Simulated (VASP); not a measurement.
# Li (Fm-3m) in VASP: single point with PBEsol

Aim: the single point of Li with PBEsol.

All numbers are computed with VASP 6.6.1; they aren't measurements. Logs are shortened: lines on timing, memory, paths and dates and some standing lists are left out, and cuts for length are marked.

## Step 1: Starting point

Symmetry: Fm-3m, No. 225, cubic system. The conventional cell has a = 3.645 Å, b = 3.645 Å, c = 3.645 Å, α = 90.00°, β = 90.00°, γ = 90.00°. Around Li (site symmetry m-3m) lie 12 Li at 2.58 Å.

This isn't the form of Li at room conditions, which is bcc.

## Step 2: Single point, PBEsol

INCAR reads:

```
PREC = Accurate
ENCUT = 520
EDIFF = 1E-6
ISMEAR = -1
SIGMA = 0.05
LREAL = False
LASPH = True
NELM = 100
ALGO = Normal
ISIF = 2
LWAVE = False
LCHARG = False
GGA = PS
NBANDS = 8
ISYM = 0
```

KPOINTS reads:

```
Automatic mesh
0
Gamma
  15 15 15
```

POSCAR reads:

```
Li
1.0
    0.0000000000      1.8223148101      1.8223148101
    1.8223148101      0.0000000000      1.8223148101
    1.8223148101      1.8223148101      0.0000000000
Li
1
Direct
    0.0000000000      0.0000000000      0.0000000000
```

Potentials or basis: VASP PAW PBE potentials, release 64 (Li_sv).

On the command line:

```
cat potpaw_PBE.64/Li_sv/POTCAR > POTCAR
mpirun -np 1 vasp_std > vasp.out
```

OUTCAR:

```text
PREC = Accurate
   ENCUT = 520
   EDIFF = 1E-6
   ISMEAR = -1
   LREAL = False
   LASPH = True
   NELM = 100
   ISIF = 2
   GGA = PS
   ISYM = 0

 ion  position               nearest neighbor table
   1  0.000  0.000  0.000-

IMPORTANT INFORMATION: All symmetrisations will be switched off!
NOSYMM: (Re-)initialisation of all symmetry stuff for point group C_1.

----------------------------------------------------------------------------------------

                                     Primitive cell

  volume of cell :      12.1032

  direct lattice vectors                    reciprocal lattice vectors
     0.000000000  1.822314810  1.822314810    -0.274376303  0.274376303  0.274376303
     1.822314810  0.000000000  1.822314810     0.274376303 -0.274376303  0.274376303
     1.822314810  1.822314810  0.000000000     0.274376303  0.274376303 -0.274376303

  length of vectors
     2.577142319  2.577142319  2.577142319     0.475233697  0.475233697  0.475233697

  position of ions in fractional coordinates (direct lattice)
     0.000000000  0.000000000  0.000000000

  ion indices of the primitive-cell ions
   primitive index   ion index
                 1           1

----------------------------------------------------------------------------------------

 KPOINTS: Automatic mesh

Automatic generation of k-mesh.
 Grid dimensions read from file:
 generate k-points for:   15   15   15

 Generating k-lattice:

  Cartesian coordinates                     Fractional coordinates (reciprocal lattice)
    -0.018291754  0.018291754  0.018291754     0.066666667  0.000000000  0.000000000
     0.018291754 -0.018291754  0.018291754     0.000000000  0.066666667  0.000000000
     0.018291754  0.018291754 -0.018291754     0.000000000  0.000000000  0.066666667

  Length of vectors
     0.031682246  0.031682246  0.031682246

  Shift w.r.t. Gamma in fractional coordinates (k-lattice)
     0.000000000  0.000000000  0.000000000

 Subroutine IBZKPT returns following result:
 ===========================================

 Found   1688 irreducible k-points:

 Following reciprocal coordinates:
            Coordinates               Weight
  0.000000  0.000000  0.000000      1.000000
  0.066667  0.000000  0.000000      2.000000
  0.000000  0.066667  0.000000      2.000000
  0.000000  0.000000  0.066667      2.000000
  0.066667  0.066667  0.066667      2.000000
  0.133333  0.000000  0.000000      2.000000
[... 16 lines left out ...]
  0.000000  0.400000  0.000000      2.000000
  0.000000  0.000000  0.400000      2.000000
 [... further k-points ...]
   k-points           NKPTS =   1688   k-points in BZ     NKDIM =   1688   number of bands    NBANDS=      8
   number of dos      NEDOS =    301   number of ions     NIONS =      1
   total plane-waves  NPLWV =   8000
   dimension x,y,z NGX =    20 NGY =   20 NGZ =   20
   dimension x,y,z NGXF=    40 NGYF=   40 NGZF=   40
   ions per type =               1
   NGX,Y,Z   is equivalent  to a cutoff of  12.90, 12.90, 12.90 a.u.
   NGXF,Y,Z  is equivalent  to a cutoff of  25.80, 25.80, 25.80 a.u.
 SYSTEM =  unknown system
   PREC   = accura    normal or accurate (medium, high low for compatibility)
   ISTART =      0    job   : 0-new  1-cont  2-samecut
   ICHARG =      2    charge: 1-file 2-atom 10-const
   ISPIN  =      1    spin polarized calculation?
   LNONCOLLINEAR =      F non collinear calculations
   LSORBIT =      F    spin-orbit coupling
   LASPH  =      T    aspherical Exc in radial PAW
   ENCUT  =  520.0 eV  38.22 Ry    6.18 a.u.   4.79  4.79  4.79*2*pi/ulx,y,z
   NELM   =    100;   NELMIN=  2; NELMDL= -5     # of ELM steps
   EDIFF  = 0.1E-05   stopping-criterion for ELM
   LREAL  =      F    real-space projection
   EDIFFG = 0.1E-04   stopping-criterion for IOM
   NSW    =      0    number of steps for IOM
   IBRION =     -1    ionic relax: 0-MD 1-quasi-New 2-CG
   NFREE  =      0    steps in history (QN), initial steepest desc. (CG)
   ISIF   =      2    stress and relaxation
   ISYM   =      0    0-nonsym 1-usesym 2-fastsym
   POTIM  = 0.5000    time-step for ionic-motion
   TEBEG  =    0.0;   TEEND  =   0.0 temperature during run
   PSTRESS=    0.0 pullay stress
   NELECT =       3.0000    total number of electrons
   NUPDOWN=      -1.0000    fix difference up-down
   EMIN   =  10.00;   EMAX   =-10.00  energy-range for DOS
   EFERMI =   0.00;   METHOD = LEGACY
   ISMEAR =    -1;   SIGMA  =   0.05  broadening in eV -4-tet -1-fermi 0-gaus
   EFERMI_NEDOS =   21; number of points for ismear=-14 and -15
   IALGO  =     38    algorithm
   IMIX   =      4    mixing-type and parameters
     AMIX     =   0.40;   BMIX     =  1.00
     AMIX_MAG =   1.60;   BMIX_MAG =  1.00
  volume/ion in A,a.u.               =      12.10        81.68
  Fermi-wavevector in a.u.,A,eV,Ry     =   1.028368  1.943334 14.388713  1.057541
  Thomas-Fermi vector in A             =   2.162361
   LORBIT       =      0    0 simple, 1 ext, 2 COOP (PROOUT), +10 PAW based schemes
   GGA     = PS    functional components
   LHFCALC =     F    Hartree Fock is set to
   AEXX    =    0.0000 exact exchange contribution
   IVDW    =     0    specifies the selected vdW correction
   LEPSILON=     F    determine dielectric tensor
   LRPA    =     F    only Hartree local field effects (RPA)
 non-spin polarized calculation
  energy-cutoff  :      520.00
  volume of cell :       12.10
 maximum number of plane-waves:       334
   NGX =  9   NGY =  9   NGZ =  9

 number of electron       3.0000000 magnetization

 Free energy of the ion-electron system (eV)
  ---------------------------------------------------
  ext. energy  EPLUGINS =         0.00000000
  ---------------------------------------------------
  free energy    TOTEN  =        -1.67896778 eV

  energy without entropy =       -1.67378997  energy(sigma->0) =       -1.67637887

 E-fermi :   2.4114     XC(G=0):  -8.4083

 val. band max:        2.3890698352   @ k =   0.4000  -0.0667  -0.1333
 cond. band min:       2.4174724861   @ k =  -0.4667   0.2667   0.3333
 fundamental gap:      0.0284026509
 Fermi energy:         2.4113958048

 k-point     1 :       0.0000    0.0000    0.0000
  band No.  band energies     occupation
      1     -42.7984      2.00000
      2      -1.6276      2.00000
      3      22.8651      0.00000
      4      22.8651      0.00000
      5      22.8651      0.00000
      6      27.7996      0.00000
      7      27.7997      0.00000
      8      27.7997      0.00000

 k-point     2 :       0.0667    0.0000    0.0000
  band No.  band energies     occupation
      1     -42.7930      2.00000
      2      -1.5406      2.00000
      3      21.5481      0.00000
      4      22.5779      0.00000
      5      22.5779      0.00000
      6      26.8550      0.00000
      7      28.2926      0.00000
      8      28.2926      0.00000

 k-point     3 :       0.0000    0.0667    0.0000
  band No.  band energies     occupation
      1     -42.7930      2.00000
      2      -1.5406      2.00000
      3      21.5481      0.00000
      4      22.5779      0.00000
      5      22.5779      0.00000
      6      26.8550      0.00000
      7      28.2926      0.00000
      8      28.2926      0.00000

 k-point     4 :       0.0000    0.0000    0.0667
  band No.  band energies     occupation
      1     -42.7930      2.00000
      2      -1.5406      2.00000
      3      21.5481      0.00000
      4      22.5779      0.00000
      5      22.5779      0.00000
      6      26.8550      0.00000
      7      28.2926      0.00000
      8      28.2926      0.00000

 k-point     5 :       0.0667    0.0667    0.0667
  band No.  band energies     occupation
      1     -42.7930      2.00000
      2      -1.5406      2.00000
      3      21.5481      0.00000
      4      22.5779      0.00000
      5      22.5779      0.00000
      6      26.8550      0.00000
      7      28.2926      0.00000
      8      28.2926      0.00000

 k-point     6 :       0.1333    0.0000    0.0000
  band No.  band energies     occupation
      1     -42.7774      2.00000
      2      -1.2783      2.00000
      3      18.8096      0.00000
      4      21.9750      0.00000
      5      21.9750      0.00000
      6      26.9352      0.00000
      7      29.3232      0.00000
      8      29.3233      0.00000

 k-point     7 :       0.0000    0.1333    0.0000
  band No.  band energies     occupation
      1     -42.7774      2.00000
      2      -1.2783      2.00000
      3      18.8096      0.00000
      4      21.9750      0.00000
      5      21.9750      0.00000
      6      26.9352      0.00000
      7      29.3232      0.00000
      8      29.3233      0.00000

 k-point     8 :       0.0000    0.0000    0.1333
  band No.  band energies     occupation
      1     -42.7774      2.00000
      2      -1.2783      2.00000
      3      18.8096      0.00000
      4      21.9750      0.00000
      5      21.9750      0.00000
      6      26.9352      0.00000
      7      29.3232      0.00000
      8      29.3233      0.00000

 k-point     9 :       0.1333    0.1333    0.1333
  band No.  band energies     occupation
      1     -42.7774      2.00000
      2      -1.2783      2.00000
      3      18.8096      0.00000
      4      21.9750      0.00000
      5      21.9750      0.00000
      6      26.9351      0.00000
      7      29.3233      0.00000
      8      29.3233      0.00000

 k-point    10 :       0.2000    0.0000    0.0000
  band No.  band energies     occupation
      1     -42.7545      2.00000
      2      -0.8396      2.00000
      3      15.9127      0.00000
      4      21.3753      0.00000
      5      21.3753      0.00000
      6      27.4477      0.00000
      7      29.3972      0.00000
      8      29.3972      0.00000
[... 78 lines left out ...]
 k-point    18 :       0.3333    0.0000    0.0000
  band No.  band energies     occupation
      1     -42.7033      2.00000
      2       0.5332      2.00000
      3      10.8380      0.00000
      4      20.6062      0.00000
      5      20.6063      0.00000
      6      26.9024      0.00000
      7      26.9024      0.00000
      8      27.0407      0.00000

 k-point    19 :       0.0000    0.3333    0.0000
  band No.  band energies     occupation
      1     -42.7033      2.00000
      2       0.5332      2.00000
      3      10.8380      0.00000
      4      20.6062      0.00000
      5      20.6063      0.00000
      6      26.9024      0.00000
      7      26.9024      0.00000
      8      27.0407      0.00000

 k-point    20 :       0.0000    0.0000    0.3333
  band No.  band energies     occupation
      1     -42.7033      2.00000
      2       0.5332      2.00000
      3      10.8380      0.00000
      4      20.6062      0.00000
      5      20.6063      0.00000
      6      26.9024      0.00000
      7      26.9024      0.00000
      8      27.0407      0.00000

 k-point    21 :       0.3333    0.3333    0.3333
  band No.  band energies     occupation
      1     -42.7033      2.00000
      2       0.5332      2.00000
      3      10.8380      0.00000
      4      20.6063      0.00000
      5      20.6063      0.00000
      6      26.9024      0.00000
      7      26.9024      0.00000
      8      27.0407      0.00000

 k-point    22 :       0.4000    0.0000    0.0000
  band No.  band energies     occupation
      1     -42.6835      2.00000
      2       1.3619      2.00000
      3       8.9149      0.00000
      4      20.4497      0.00000
      5      20.4498      0.00000
      6      25.9677      0.00000
      7      25.9677      0.00000
      8      26.4886      0.00000

 k-point    23 :       0.0000    0.4000    0.0000
  band No.  band energies     occupation
      1     -42.6835      2.00000
      2       1.3619      2.00000
      3       8.9149      0.00000
      4      20.4497      0.00000
      5      20.4498      0.00000
      6      25.9677      0.00000
      7      25.9677      0.00000
      8      26.4886      0.00000

 k-point    24 :       0.0000    0.0000    0.4000
  band No.  band energies     occupation
      1     -42.6835      2.00000
      2       1.3619      2.00000
      3       8.9149      0.00000
      4      20.4497      0.00000
      5      20.4498      0.00000
      6      25.9677      0.00000
      7      25.9677      0.00000
      8      26.4886      0.00000

 [... further k-points ...]

------------------------ aborting loop because EDIFF is reached ----------------------------------------

  FORCE on cell =-STRESS in cart. coord.  units (eV):
  Direction    XX          YY          ZZ          XY          YZ          ZX
  --------------------------------------------------------------------------------------
  -------------------------------------------------------------------------------------
  Total        1.2247805      1.2247852      1.2247763      0.0000887      0.0000874      0.0000939
  in kB      162.1319545    162.1325892    162.1314027      0.0117460      0.0115664      0.0124367
  external PRESSURE =     162.1319822 kB  Pullay stress =       0.0000000 kB

 VOLUME and BASIS-vectors are now :
 -----------------------------------------------------------------------------
  energy-cutoff  :      520.00
  volume of cell :       12.10
      direct lattice vectors                 reciprocal lattice vectors
     0.000000000  1.822314810  1.822314810    -0.274376303  0.274376303  0.274376303
     1.822314810  0.000000000  1.822314810     0.274376303 -0.274376303  0.274376303
     1.822314810  1.822314810  0.000000000     0.274376303  0.274376303 -0.274376303

 POSITION                                       TOTAL-FORCE (eV/Angst)
 -----------------------------------------------------------------------------------
      0.00000      0.00000      0.00000        -0.000001      0.000000     -0.000000
 -----------------------------------------------------------------------------------
    total drift:                               -0.000001      0.000000     -0.000000

  FREE ENERGIE OF THE ION-ELECTRON SYSTEM (eV)
  ---------------------------------------------------
  free  energy   TOTEN  =        -1.6789677773 eV

  energy  without entropy=       -1.6737899708  energy(sigma->0) =       -1.67637887
```

Wall time 38 s (1 thread of Intel Xeon 6975P-C (Granite Rapids), shared host); peak memory 0.22 GiB.

What came out:

- Free energy: -1.6790 eV
- Band gap on the k mesh: none (metal or under the smearing width)

Levels at points of the mesh, in eV from the Fermi level:
| k point | band 1 | band 2 | band 3 | band 4 |
| --- | --- | --- | --- | --- |
| (0.00, 0.00, 0.00) | -45.21 | -4.04 | 20.45 | 20.45 |

Caveat: the cutoff is under 1.25 times the usual one of these potentials, so pressure, stress and relaxed cells hold a basis-set (Pulay) error; the PAW data sets were made with another functional, which shifts forces and pressure a little.
